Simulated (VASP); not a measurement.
# H16CO7 in VASP: notebook

Runs on H16CO7. Level: PBE+D3(BJ). Tasks: molecular dynamics.

Program: VASP 6.6.1. These are calculated values, not measurements. Logs are shortened: lines on timing, memory, paths and dates and some standing lists are left out, and cuts for length are marked.

### Step 1. The cell of the first run

The cell holds an amorphous packing of atoms, 24 atoms: a = 6.477 Å, b = 6.477 Å, c = 6.477 Å, α = 90.00°, β = 90.00°, γ = 90.00°.

### Step 2. Molecular dynamics, PBE+D3(BJ)

Input file INCAR:

```
PREC = Accurate ; ENCUT = 520
EDIFF = 1E-5 ; ISMEAR = -1
SIGMA = 0.02 ; LREAL = Auto
LASPH = True ; NELM = 80
ALGO = Normal ; ISIF = 2
LWAVE = False ; LCHARG = False
GGA = PE ; IVDW = 12
NBANDS = 49 ; IBRION = 0
NSW = 40 ; POTIM = 0.75
TEBEG = 350.0 ; TEEND = 350.0
ISYM = 0 ; NELMIN = 4
RANDOM_SEED = 324188 0 0 ; MDALGO = 3
LANGEVIN_GAMMA = 20 20 20
```

Input file KPOINTS:

```
Automatic mesh
0
Gamma
  1 1 1
```

Input file POSCAR:

```
H16CO7
1.0
    6.4768410000      0.0000000000      0.0000000000
    0.0000000000      6.4768410000      0.0000000000
    0.0000000000      0.0000000000      6.4768410000
O H C
7 16 1
Direct
    0.3156878000      1.0976362700      0.8999434500
    1.0078389900      0.2762132700      0.1424745200
    0.7868079400      0.5222208800      0.8883326800
    0.0649104000      0.8030881700      0.7086519700
    0.5615032700      0.4288195600      0.5070082500
    0.1663681800      0.5690937500      0.3789097500
    0.7606140700      0.7708498800      0.3845488000
    0.3632522300      1.1933170400      0.7945552300
    0.2419266900      0.9873889500      0.8238123100
    0.9227247100      0.3541844400      0.0408136700
    1.1199117900      0.2130369000      0.0596101900
    0.8907554000      0.6176084800      0.8303455700
    0.7092861700      0.4717967100      0.7685794900
   -0.0476328100      0.8793160200      0.6427529500
    0.1100466100      0.7083708600      0.5950772800
    0.6398790300      0.5508764500      0.4515438100
    0.6054228700      0.3141891200      0.4204382800
    0.1058012700      0.4526628100      0.2942847000
    0.3063177500      0.5201697000      0.4139937200
    0.4873193200      0.9022234200      0.2876431600
    0.8955599700      0.7357110500      0.3261428900
    0.7175298800      1.0618899900      0.2472470500
    0.6614488700      0.8455030000      0.0806582500
    0.6502686900      0.9039534800      0.2409685200
```

Potentials or basis: VASP PAW PBE potentials, release 64 (O, H, C).

Launch:

```console
$ cat potpaw_PBE.64/O/POTCAR potpaw_PBE.64/H/POTCAR potpaw_PBE.64/C/POTCAR > POTCAR
$ mpirun -np 1 vasp_gam > vasp.out
```

OUTCAR:

```text
PREC = Accurate
   ENCUT = 520
   EDIFF = 1E-5
   ISMEAR = -1
   LREAL = Auto
   LASPH = True
   NELM = 80
   ISIF = 2
   GGA = PE
   IVDW = 12
   IBRION = 0
   NSW = 40
   POTIM = 0.75
   TEBEG = 350.0
   ISYM = 0
   NELMIN = 4
 IVDW          = 12

 ion  position               nearest neighbor table
   1  0.316  0.098  0.900-   8 0.97   9 0.99
   2  0.008  0.276  0.142-  11 0.99  10 1.00
   3  0.787  0.522  0.888-  13 0.98  12 0.99
   4  0.065  0.803  0.709-  14 0.98  15 1.00
   5  0.562  0.429  0.507-  17 0.97  16 1.01
   6  0.166  0.569  0.379-  19 0.99  18 1.01
   7  0.761  0.771  0.385-  21 0.98  24 1.46
   8  0.363  0.193  0.795-   1 0.97
   9  0.242  0.987  0.824-   1 0.99
  10  0.923  0.354  0.041-   2 1.00
  11  0.120  0.213  0.060-   2 0.99
  12  0.891  0.618  0.830-   3 0.99
  13  0.709  0.472  0.769-   3 0.98
[... 8 lines left out ...]
  22  0.718  0.062  0.247-  24 1.11
  23  0.661  0.846  0.081-  24 1.11
  24  0.650  0.904  0.241-  20 1.10  23 1.11  22 1.11   7 1.46

IMPORTANT INFORMATION: All symmetrisations will be switched off!
NOSYMM: (Re-)initialisation of all symmetry stuff for point group C_1.

----------------------------------------------------------------------------------------

                                     Primitive cell

  volume of cell :     271.7000

  direct lattice vectors                    reciprocal lattice vectors
     6.476841000  0.000000000  0.000000000     0.154396256  0.000000000  0.000000000
     0.000000000  6.476841000  0.000000000     0.000000000  0.154396256  0.000000000
     0.000000000  0.000000000  6.476841000     0.000000000  0.000000000  0.154396256

  length of vectors
     6.476841000  6.476841000  6.476841000     0.154396256  0.154396256  0.154396256

  position of ions in fractional coordinates (direct lattice)
     0.315687800  0.097636270  0.899943450
     0.007838990  0.276213270  0.142474520
     0.786807940  0.522220880  0.888332680
     0.064910400  0.803088170  0.708651970
     0.561503270  0.428819560  0.507008250
     0.166368180  0.569093750  0.378909750
[... 16 lines left out ...]
     0.661448870  0.845503000  0.080658250
     0.650268690  0.903953480  0.240968520

  ion indices of the primitive-cell ions
   primitive index   ion index
                 1           1
                 2           2
                 3           3
                 4           4
                 5           5
                 6           6
[... 16 lines left out ...]
                23          23
                24          24

----------------------------------------------------------------------------------------

 KPOINTS: Automatic mesh

Automatic generation of k-mesh.
 Grid dimensions read from file:
[... 45 lines left out ...]
   IBRION =      0    ionic relax: 0-MD 1-quasi-New 2-CG
   NFREE  =      0    steps in history (QN), initial steepest desc. (CG)
   ISIF   =      2    stress and relaxation
   ISYM   =      0    0-nonsym 1-usesym 2-fastsym
   POTIM  = 0.7500    time-step for ionic-motion
   TEBEG  =  350.0;   TEEND  = 350.0 temperature during run
   PSTRESS=    0.0 pullay stress
   NELECT =      62.0000    total number of electrons
   NUPDOWN=      -1.0000    fix difference up-down
   EMIN   =  10.00;   EMAX   =-10.00  energy-range for DOS
   EFERMI =   0.00;   METHOD = LEGACY
   ISMEAR =    -1;   SIGMA  =   0.02  broadening in eV -4-tet -1-fermi 0-gaus
   EFERMI_NEDOS =   21; number of points for ismear=-14 and -15
   IALGO  =     38    algorithm
   IMIX   =      4    mixing-type and parameters
     AMIX     =   0.40;   BMIX     =  1.00
     AMIX_MAG =   1.60;   BMIX_MAG =  1.00
  volume/ion in A,a.u.               =      11.32        76.40
  Fermi-wavevector in a.u.,A,eV,Ry     =   1.000404  1.890490 13.616826  1.000808
  Thomas-Fermi vector in A             =   2.132758
   LORBIT       =      0    0 simple, 1 ext, 2 COOP (PROOUT), +10 PAW based schemes
   GGA     = PE    functional components
   LHFCALC =     F    Hartree Fock is set to
   AEXX    =    0.0000 exact exchange contribution
   IVDW    =    12    specifies the selected vdW correction
   LEPSILON=     F    determine dielectric tensor
   LRPA    =     F    only Hartree local field effects (RPA)
 molecular dynamics for ions
 non-spin polarized calculation
  energy-cutoff  :      520.00
  volume of cell :      271.70
 maximum number of plane-waves:      3625
   NGX = 25   NGY = 25   NGZ = 25

--------------------------------------- Ionic step        1  -------------------------------------------

 number of electron      62.0000000 magnetization

 Free energy of the ion-electron system (eV)
  ---------------------------------------------------
  ext. energy  EPLUGINS =         0.00000000
  ---------------------------------------------------
  free energy    TOTEN  =      -118.59628522 eV

  energy without entropy =     -118.59628522  energy(sigma->0) =     -118.59628522

------------------------ aborting loop because EDIFF is reached ----------------------------------------

 Edisp (eV)   -0.72093

 E8    (eV) :    -0.1479
[... 197 lines left out ...]
  ENERGY OF THE ELECTRON-ION-THERMOSTAT SYSTEM (eV)
  ---------------------------------------------------
% ion-electron   TOTEN  =      -119.091315  see above
  kinetic energy EKIN   =         0.926128
  kin. lattice  EKIN_LAT=         0.000000  (temperature  298.53 K)
  nose potential ES     =         0.000000
  nose kinetic   EPS    =         0.000000
  ---------------------------------------------------
  total energy   ETOTAL =      -118.165187 eV

[... ionic steps 4 to 37 ...]

--------------------------------------- Ionic step       38  -------------------------------------------

 number of electron      61.9999997 magnetization

------------------------ aborting loop because EDIFF is reached ----------------------------------------
[... 139 lines left out ...]
--------------------------------------- Ionic step       40  -------------------------------------------

 number of electron      61.9999984 magnetization

 Free energy of the ion-electron system (eV)
  ---------------------------------------------------
  ext. energy  EPLUGINS =         0.00000000
  ---------------------------------------------------
  free energy    TOTEN  =      -118.06550473 eV

  energy without entropy =     -118.06550473  energy(sigma->0) =     -118.06550473

 E-fermi :  -3.3326     XC(G=0):  -6.3050

 val. band max:       -3.8478626276   @ k =   0.0000   0.0000   0.0000
 cond. band min:       0.8575798580   @ k =   0.0000   0.0000   0.0000
 fundamental gap:      4.7054424856
 Fermi energy:        -3.3325796142

 k-point     1 :       0.0000    0.0000    0.0000
  band No.  band energies     occupation
      1     -23.0772      2.00000
      2     -22.6694      2.00000
      3     -22.4055      2.00000
      4     -22.3970      2.00000
      5     -22.0428      2.00000
      6     -21.5948      2.00000
[... 35 lines left out ...]
     42       6.4317      0.00000
     43       6.6032      0.00000
 [bands above 43 left out]

------------------------ aborting loop because EDIFF is reached ----------------------------------------

 Edisp (eV)   -0.72485

 E8    (eV) :    -0.1490
[... 53 lines left out ...]
  ENERGY OF THE ELECTRON-ION-THERMOSTAT SYSTEM (eV)
  ---------------------------------------------------
% ion-electron   TOTEN  =      -118.790353  see above
  kinetic energy EKIN   =         0.768164
  kin. lattice  EKIN_LAT=         0.000000  (temperature  247.61 K)
  nose potential ES     =         0.000000
  nose kinetic   EPS    =         0.000000
  ---------------------------------------------------
  total energy   ETOTAL =      -118.022189 eV
```

OSZICAR:

```text
N       E                     dE             d eps       ncg     rms          rms(c)
DAV:   1     0.497746449933E+03    0.49775E+03   -0.32303E+04    98   0.114E+03
[... 280 lines left out ...]
     39 T=   242. E= -.11804637E+03 F= -.11879694E+03 E0= -.11879694E+03  EK= 0.75057E+00 SP= 0.00E+00 SK= 0.00E+00
       N       E                     dE             d eps       ncg     rms          rms(c)
DAV:   1    -0.118062969130E+03    0.91810E-02   -0.21746E-01   107   0.304E+00    0.206E-01
DAV:   2    -0.118065639745E+03   -0.26706E-02   -0.32820E-02   124   0.868E-01    0.128E-01
DAV:   3    -0.118065538349E+03    0.10140E-03   -0.58205E-04   124   0.129E-01    0.792E-02
DAV:   4    -0.118065508499E+03    0.29849E-04   -0.16922E-04   132   0.724E-02    0.343E-02
DAV:   5    -0.118065504726E+03    0.37734E-05   -0.36280E-05   124   0.407E-02
     40 T=   248. E= -.11802219E+03 F= -.11879035E+03 E0= -.11879035E+03  EK= 0.76816E+00 SP= 0.00E+00 SK= 0.00E+00
```

CONTCAR:

```text
H16CO7
   1.00000000000000
     6.4768410000000003    0.0000000000000000    0.0000000000000000
     0.0000000000000000    6.4768410000000003    0.0000000000000000
     0.0000000000000000    0.0000000000000000    6.4768410000000003
  O               H               C
     7    16     1
Direct
     0.3094001393676695    0.1349095315488910    0.8895311743753427
    -0.0177230221481317    0.2634711790220033    0.1453887374885409
     0.7966627038930056    0.5221571868075420    0.8817561501488944
     0.0702011451953981    0.7986063914718894    0.7083141442517257
     0.5754097064769980    0.4157619101139093    0.5197885833952011
     0.1788975310965383    0.5764235799818638    0.3869597642400754
[... 16 lines left out ...]
     0.6321212210868278    0.8454271372345121    0.0903563126394017
     0.6532254113606411    0.9071582526553775    0.2538139934305142

 -0.18526398E-02  0.89466570E-02 -0.56428188E-02
 -0.29499370E-02 -0.32449315E-02 -0.11922355E-02
  0.11805612E-02  0.11803011E-02 -0.29567523E-02
  0.22003007E-02  0.55965605E-02 -0.23396911E-02
  0.15450336E-02 -0.17487382E-02  0.23009170E-02
  0.51733179E-03 -0.56340335E-02  0.20576506E-02
[... 16 lines left out ...]
 -0.22872881E-01 -0.32884363E-03 -0.16328168E-01
 -0.48261589E-02 -0.28970047E-02 -0.25406455E-02

           1
  0.750000000000000
  0.10000000E+01  0.00000000E+00  0.00000000E+00  0.00000000E+00
  0.30918561E+00  0.13594553E+00  0.88887775E+00
  0.98193538E+00  0.26309543E+00  0.14525068E+00
  0.79679941E+00  0.52229386E+00  0.88141377E+00
  0.70455934E-01  0.79925446E+00  0.70804321E+00
  0.57558862E+00  0.41555941E+00  0.52005502E+00
  0.17895744E+00  0.57577117E+00  0.38719803E+00
[... 64 lines left out ...]
  0.00000000E+00  0.00000000E+00  0.00000000E+00
  0.00000000E+00  0.00000000E+00  0.00000000E+00
```

Wall time 4.9 min (1 thread of Intel Xeon 6975P-C (Granite Rapids), shared host); peak memory 0.36 GiB.

Results:

| Item | Value |
| --- | --- |
| Dispersion energy per atom | -0.030 eV |

The path:
```csv
step,potential energy change (eV),largest force (eV/Å),pressure (GPa),volume (Å³),temperature (K)
1,0.0000,0.3591,-0.61,271.70,357
2,0.0651,1.3334,0.38,271.70,344
3,0.2259,2.4292,1.16,271.70,299
4,0.3718,2.9353,1.55,271.70,265
5,0.4232,2.6643,1.50,271.70,246
6,0.3545,2.3705,0.87,271.70,260
7,0.3038,2.1847,0.02,271.70,277
8,0.3511,1.9363,-0.74,271.70,261
9,0.4671,2.2236,-1.19,271.70,226
10,0.5875,2.5283,-1.50,271.70,204
11,0.6661,3.0207,-1.73,271.70,204
12,0.6479,2.8795,-1.85,271.70,219
13,0.5627,2.8091,-1.81,271.70,234
14,0.4887,2.6121,-1.61,271.70,240
15,0.4599,2.2895,-1.15,271.70,249
16,0.5035,2.6038,-0.40,271.70,237
17,0.5965,2.7602,0.48,271.70,202
18,0.6722,3.1609,1.26,271.70,171
19,0.6926,3.1296,1.78,271.70,152
20,0.6242,2.5802,1.78,271.70,166
21,0.5585,2.6046,1.47,271.70,184
22,0.5448,2.2440,0.91,271.70,196
23,0.5909,2.4130,0.20,271.70,189
24,0.6320,2.6376,-0.49,271.70,182
25,0.6206,2.0270,-1.17,271.70,203
26,0.5871,1.8920,-1.83,271.70,227
27,0.5650,1.6484,-2.13,271.70,230
28,0.5518,2.0091,-1.93,271.70,230
29,0.5441,2.4251,-1.45,271.70,246
30,0.5536,2.4837,-0.72,271.70,251
31,0.5958,3.0090,0.11,271.70,237
32,0.6081,3.3430,0.77,271.70,233
33,0.5758,2.2481,0.96,271.70,241
34,0.5618,2.4686,0.74,271.70,238
35,0.5555,2.6840,0.30,271.70,244
36,0.5357,2.6916,-0.33,271.70,248
37,0.5145,2.1965,-1.04,271.70,244
38,0.5068,2.3922,-1.68,271.70,238
39,0.5203,2.3809,-2.30,271.70,242
40,0.5269,2.0518,-2.52,271.70,248
```

Caveat: the k points lie up to 0.97 Å⁻¹ apart.

### Step 3. Molecular dynamics, PBE+D3(BJ)

Input file INCAR:

```
  ALGO = Normal
  ANDERSEN_PROB = 0.0
  EDIFF = 1E-5
  ENCUT = 520
  GGA = PE
  IBRION = 0
  ISIF = 2
  ISMEAR = -1
  ISYM = 0
  IVDW = 12
  LASPH = T
  LCHARG = T
  LREAL = Auto
  LWAVE = F
  MDALGO = 1
  NBANDS = 49
  NELM = 60
  NELMIN = 4
  NSW = 40
  POTIM = 0.75
  PREC = Accurate
  RANDOM_SEED = 170988 0 0
  SIGMA = 0.02
  TEBEG = 350.0
  TEEND = 350.0
```

Input file KPOINTS:

```
k-points
0
Gamma
  1 1 1
```

Input file POSCAR:

```
H16CO7
1.0
    6.4768410000      0.0000000000      0.0000000000
    0.0000000000      6.4768410000      0.0000000000
    0.0000000000      0.0000000000      6.4768410000
O H C
7 16 1
Direct
    0.3064736100      1.1226256400      0.8776265100
    0.9579131300      0.2541089600      0.1522865100
    0.7480120000      0.5088445800      0.9226786900
    0.0641312700      0.7825021100      0.7130542600
    0.6528804400      0.4326017200      0.4903846800
    0.2164974700      0.5193732800      0.4075618000
    0.7737963400      0.8269519400      0.3909706200
    0.2193924000      1.0114953200      0.8046706000
    0.3941678900      1.1741207300      0.7710350900
    0.8740689000      0.3580371300      0.0690071400
    1.0534002100      0.1917854000      0.0543572600
    0.8505519200      0.5971059400      0.8448630300
    0.7256048400      0.4192191000      0.8005391100
   -0.0680646300      0.8090550300      0.6420688000
    0.1325789300      0.6684626100      0.6407584400
    0.7136474100      0.5694757000      0.4609470600
    0.7111844000      0.3253725700      0.3831927100
    0.1485505900      0.4241236100      0.3191747400
    0.3599028300      0.4762894200      0.4394467500
    0.4887927200      0.9617015300      0.4026088500
    0.9001677000      0.8600250300      0.3198086800
    0.6365714100      1.0625527400      0.1958748900
    0.5213953000      0.7926529700      0.1730027400
    0.6025424400      0.9121204700      0.2761610100
```

Potentials or basis: VASP PAW PBE potentials, release 64 (O, H, C).

Launch:

```console
$ cat potpaw_PBE.64/O/POTCAR potpaw_PBE.64/H/POTCAR potpaw_PBE.64/C/POTCAR > POTCAR
$ mpirun -np 1 vasp_gam > vasp.out
```

Wall time 5.4 min (1 thread of Intel Xeon 6975P-C (Granite Rapids), shared host); peak memory 0.35 GiB.

Results (log left out):

```yaml
Dispersion_energy_per_atom: -0.030 eV
```

Caveat: the k points lie up to 0.97 Å⁻¹ apart.
